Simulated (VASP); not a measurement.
Computed with PBE GGA, VASP's PBE PAW potentials (set 64) (plane waves; VASP 6.6.1).

The input files of a VASP run:

KPOINTS:
```
K-points
0
Gamma
2 2 1
```

POSCAR:
```
SnO
3.7920030
  1.0000000000   0.0000000000   0.0000000000
  0.0000000000   1.0000000000   0.0000000000
  0.0000000000   0.0000000000   4.2788346950
Sn O
2 2
Cart
  0.5000000000   0.0000000000   2.4328427156
  0.0000000000   0.5000000000   1.8459919795
  0.0000000000   0.0000000000   2.1394173475
  0.5000000000   0.5000000000   2.1394173475
```

### INCAR
```
# general
SYSTEM  = SnO
PREC    = Accurate
ENCUT   = 200   # plane-wave cut-off (eV)
LREAL   = .FALSE.   # projection in real space or not
LASPH   = .TRUE.

# electronic loop
EDIFF   = 1E-6
NELM    = 100   # most electronic steps
ALGO    = Normal
LMAXMIX = 4   # l cut-off of mixed one-centre charges

# smearing
ISMEAR  = 0   # Gaussian
SIGMA   = 0.136   # width (eV)

# functional
GGA     = PE   # PBE

# ions
ISIF    = 2   # forces and stress, cell fixed

# output
LWAVE   = .FALSE.
LCHARG  = .FALSE.
```

POTCAR, in this order: Sn_d O (PBE.64 set). Program: vasp_std.

What VASP printed:

OSZICAR:
```
       N       E                     dE             d eps       ncg     rms          rms(c)
DAV:   1     0.228710080861E+03    0.22871E+03   -0.14531E+04   184   0.838E+02
DAV:   2     0.369514069392E+01   -0.22501E+03   -0.22192E+03   176   0.273E+02
DAV:   3    -0.240908546943E+02   -0.27786E+02   -0.27715E+02   168   0.103E+02
DAV:   4    -0.246345898407E+02   -0.54374E+00   -0.54342E+00   176   0.157E+01
DAV:   5    -0.246455851331E+02   -0.10995E-01   -0.10994E-01   192   0.207E+00    0.111E+01
DAV:   6    -0.234963530716E+02    0.11492E+01   -0.13351E+00   216   0.147E+01    0.662E+00
DAV:   7    -0.232724842269E+02    0.22387E+00   -0.44050E-01   184   0.751E+00    0.135E+00
DAV:   8    -0.232748664773E+02   -0.23823E-02   -0.54301E-02   216   0.209E+00    0.316E-01
DAV:   9    -0.232765826647E+02   -0.17162E-02   -0.55865E-03   200   0.615E-01    0.123E-01
DAV:  10    -0.232770505956E+02   -0.46793E-03   -0.12496E-03   168   0.222E-01    0.343E-02
DAV:  11    -0.232770736730E+02   -0.23077E-04   -0.98570E-05   176   0.850E-02    0.162E-02
DAV:  12    -0.232770396570E+02    0.34016E-04   -0.27807E-04   168   0.135E-01    0.147E-02
DAV:  13    -0.232770815323E+02   -0.41875E-04   -0.52249E-05   184   0.107E-01    0.539E-03
DAV:  14    -0.232771150470E+02   -0.33515E-04   -0.10887E-05   160   0.207E-02    0.511E-03
DAV:  15    -0.232771453730E+02   -0.30326E-04   -0.82275E-06   184   0.429E-02    0.298E-03
DAV:  16    -0.232771668632E+02   -0.21490E-04   -0.29829E-06   136   0.253E-02    0.192E-03
DAV:  17    -0.232771777050E+02   -0.10842E-04   -0.69781E-07   104   0.862E-03    0.676E-04
DAV:  18    -0.232771810958E+02   -0.33908E-05   -0.45255E-07   104   0.419E-03    0.768E-04
DAV:  19    -0.232771812054E+02   -0.10959E-06   -0.79000E-08   104   0.224E-03
   1 F= -.23277181E+02 E0= -.23277181E+02  d E =-.581673E-10
```

### OUTCAR
```
------------------------ aborting loop because EDIFF is reached ----------------------------------------
  FORCE on cell =-STRESS in cart. coord.  units (eV):
  Direction    XX          YY          ZZ          XY          YZ          ZX
  --------------------------------------------------------------------------------------
  Total      -40.4245990    -40.4245990    -40.8765910      0.0000000      0.0000000      0.0000000
  in kB     -277.6033980   -277.6033980   -280.7073130      0.0000000      0.0000000      0.0000000
  external PRESSURE =    -278.6380364 kB  Pullay stress =       0.0000000 kB
  volume of cell :      233.31
      direct lattice vectors                 reciprocal lattice vectors
     3.792003000  0.000000000  0.000000000     0.263712872  0.000000000  0.000000000
     0.000000000  3.792003000  0.000000000     0.000000000  0.263712872  0.000000000
     0.000000000  0.000000000 16.225354000     0.000000000  0.000000000  0.061631937
 POSITION                                       TOTAL-FORCE (eV/Angst)
 -----------------------------------------------------------------------------------
      1.89600      0.00000      9.22535        -0.000000      0.000000      1.317928
      0.00000      1.89600      7.00001         0.000000      0.000000     -1.317928
      0.00000      0.00000      8.11268        -0.000000      0.000000      0.000000
      1.89600      1.89600      8.11268         0.000000      0.000000      0.000000
 -----------------------------------------------------------------------------------
    total drift:                                0.000000      0.000000     -0.000000
  FREE ENERGIE OF THE ION-ELECTRON SYSTEM (eV)
  ---------------------------------------------------
  free  energy   TOTEN  =       -23.2771812054 eV

  energy  without entropy=      -23.2771812053  energy(sigma->0) =      -23.27718121
```
(Selected blocks of OUTCAR.)

### OUTCAR
```
 val. band max:       -1.8971970357   @ k =   0.0000   0.0000   0.0000

 cond. band min:       0.9275122099   @ k =   0.0000   0.0000   0.0000


 Fermi energy:        -1.2948853273

 k-point     1 :       0.0000    0.0000    0.0000
  band No.  band energies     occupation
      1     -23.0435      2.00000
      2     -22.5751      2.00000
      3     -22.2837      2.00000
      4     -22.2499      2.00000
      5     -22.2499      2.00000
      6     -22.1995      2.00000
      7     -22.1925      2.00000
      8     -22.1602      2.00000
      9     -22.1515      2.00000
     10     -22.1515      2.00000
     11     -21.9857      2.00000
     12     -19.6487      2.00000
     13      -9.1899      2.00000
     14      -7.6254      2.00000
     15      -7.6254      2.00000
     16      -5.7110      2.00000
     17      -4.6629      2.00000
     18      -4.1387      2.00000
     19      -4.1387      2.00000
     20      -1.8972      2.00000
     21       0.9275      0.00000
     22       0.9397      0.00000
     23       3.0230      0.00000
     24       3.4360      0.00000

 k-point     2 :       0.5000    0.0000    0.0000
  band No.  band energies     occupation
      1     -22.9831      2.00000
      2     -22.9831      2.00000
      3     -22.2524      2.00000
      4     -22.2524      2.00000
      5     -22.2247      2.00000
      6     -22.2247      2.00000
      7     -22.1587      2.00000
      8     -22.1587      2.00000
      9     -22.1390      2.00000
     10     -22.1390      2.00000
     11     -20.6397      2.00000
     12     -20.6397      2.00000
     13      -8.5824      2.00000
     14      -8.5824      2.00000
     15      -6.3526      2.00000
     16      -6.3526      2.00000
     17      -6.1086      2.00000
     18      -6.1086      2.00000
     19      -2.4521      2.00000
     20      -2.4521      2.00000
     21       1.3813      0.00000
     22       1.3813      0.00000
     23       3.9881      0.00000
     24       3.9881      0.00000
...
```

A cut-off of 200 eV is far too low for oxygen: the total energy, forces and band energies aren't converged, and the large negative pressure is mostly a Pulay error, which pulls relaxed volumes low. The band edges are only the extremes on a coarse 2 × 2 × 1 mesh. The cell holds a wide vacuum, so values per volume refer to the whole cell.  Unless said otherwise, spin-orbit coupling is left out, though it shifts the bands of the heavy elements here.

The cell is a sheet with vacuum, built from a generated structure and not relaxed.
